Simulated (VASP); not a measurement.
VASP 6 on Cu, 4 atoms, PBE, 400 eV, 8×8×8 Γ-centred mesh, vasp_std. Each run had one machine to itself; times are medians of up to 3 turns, which differed by up to 1 %. Differences under about 10 % mean little, and other builds and machines will differ.

INCAR of the first run: PREC = Normal; ENCUT = 400; EDIFF = 1E-12; NELM = 9; ALGO = Normal; LREAL = Auto; LASPH = .TRUE.; ISMEAR = 1; SIGMA = 0.1; GGA = PE; LMAXMIX = 4; LWAVE = .FALSE.; LCHARG = .FALSE.; ISYM = 0; NELMIN = 9; NCORE = 1

```json
[
 {"run": "48 ranks, NCORE = 1", "seconds an electronic step (mean of the last four of 9)": "4.0"},
 {"run": "48 ranks, NCORE = 2", "seconds an electronic step (mean of the last four of 9)": "2.9"},
 {"run": "48 ranks, NCORE = 4", "seconds an electronic step (mean of the last four of 9)": "1.4"},
 {"run": "48 ranks, NCORE = 8", "seconds an electronic step (mean of the last four of 9)": "1.2"},
 {"run": "48 ranks, NCORE = 16", "seconds an electronic step (mean of the last four of 9)": "1.4"}
]
```

On 48 cores the runs span a factor of 3.3.

Runs that failed, blew up or ran out of time are left out.

The cell is a supercell.
